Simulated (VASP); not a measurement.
A convergence study with VASP on EuS (rock salt): a few settings are varied, all else stays as given below, so the limit is that of these other settings.

```xyz
2
Lattice="0.0000 2.9850 2.9850 2.9850 0.0000 2.9850 2.9850 2.9850 0.0000" Properties=species:S:1:pos:R:3 pbc="T T T"
Eu     0.0000     0.0000     0.0000
S      2.9850     2.9850     2.9850
```

These are PBE GGA, VASP's PBE PAW potentials (set 64) (plane waves; VASP 6.6.1) values and carry that method's errors. The last row used: 550 eV cut-off, 15×15×15 Γ-centred mesh, second-order Methfessel-Paxton smearing of 0.40 eV, potentials Eu_2 S.

The 4f electrons are frozen in the core of the lanthanide potential, so 4f levels, which can set the real gap, and their magnetism are missing.

```
setting                                   E (eV/atom)  pressure (GPa)  irreducible k-points
----------------------------------------  -----------  --------------  --------------------
ISMEAR = -1, SIGMA = 0.01, 4×4×4 mesh         -5.3045           -2.39                     8
ISMEAR = -1, SIGMA = 0.1, 4×4×4 mesh          -5.3045           -2.39                     8
ISMEAR = 0, SIGMA = 0.01, 4×4×4 mesh          -5.3045           -2.39                     8
ISMEAR = 0, SIGMA = 0.2, 4×4×4 mesh           -5.3045           -2.39                     8
ISMEAR = 1, SIGMA = 0.05, 4×4×4 mesh          -5.3044           -2.39                     8
ISMEAR = 1, SIGMA = 0.2, 4×4×4 mesh           -5.3043           -2.39                     8
ISMEAR = 2, SIGMA = 0.05, 4×4×4 mesh          -5.3044           -2.39                     8
ISMEAR = 2, SIGMA = 0.2, 4×4×4 mesh               ___             ___                     8
ISMEAR = -1, SIGMA = 0.01, 9×9×9 mesh         -5.3092           -2.47                    35
ISMEAR = -1, SIGMA = 0.2, 9×9×9 mesh          -5.3090           -2.48                    35
ISMEAR = 0, SIGMA = 0.01, 9×9×9 mesh          -5.3092           -2.47                    35
ISMEAR = 0, SIGMA = 0.4, 9×9×9 mesh           -5.3092           -2.47                    35
ISMEAR = 1, SIGMA = 0.05, 9×9×9 mesh          -5.3092           -2.47                    35
ISMEAR = 1, SIGMA = 0.4, 9×9×9 mesh               ___           -2.53                    35
ISMEAR = 2, SIGMA = 0.05, 9×9×9 mesh          -5.3092           -2.47                    35
ISMEAR = 2, SIGMA = 0.4, 9×9×9 mesh           -5.3094           -2.48                    35
ISMEAR = -1, SIGMA = 0.05, 15×15×15 mesh      -5.3092           -2.48                   120
ISMEAR = -1, SIGMA = 0.2, 15×15×15 mesh       -5.3090           -2.48                   120
ISMEAR = 0, SIGMA = 0.1, 15×15×15 mesh        -5.3092           -2.48                   120
ISMEAR = 0, SIGMA = 0.4, 15×15×15 mesh        -5.3092           -2.48                   120
ISMEAR = 1, SIGMA = 0.1, 15×15×15 mesh        -5.3092           -2.48                   120
ISMEAR = 1, SIGMA = 0.4, 15×15×15 mesh        -5.3099           -2.53                   120
ISMEAR = 2, SIGMA = 0.1, 15×15×15 mesh        -5.3092           -2.48                   120
ISMEAR = 2, SIGMA = 0.4, 15×15×15 mesh        -5.3093           -2.48                   120
```

Problem. Some entries are withheld; supply them.

Solution. 
- ISMEAR = 2, SIGMA = 0.2, 4×4×4 mesh, E (eV/atom): -5.3042
- ISMEAR = 2, SIGMA = 0.2, 4×4×4 mesh, pressure (GPa): -2.38
- ISMEAR = 1, SIGMA = 0.4, 9×9×9 mesh, E (eV/atom): -5.3100

Left out are rungs that failed or repeat a setting and relaxations that didn't move; long series are thinned to 24 rows.

The compound is EuS in the rock salt structure. The cell was not relaxed at this level.
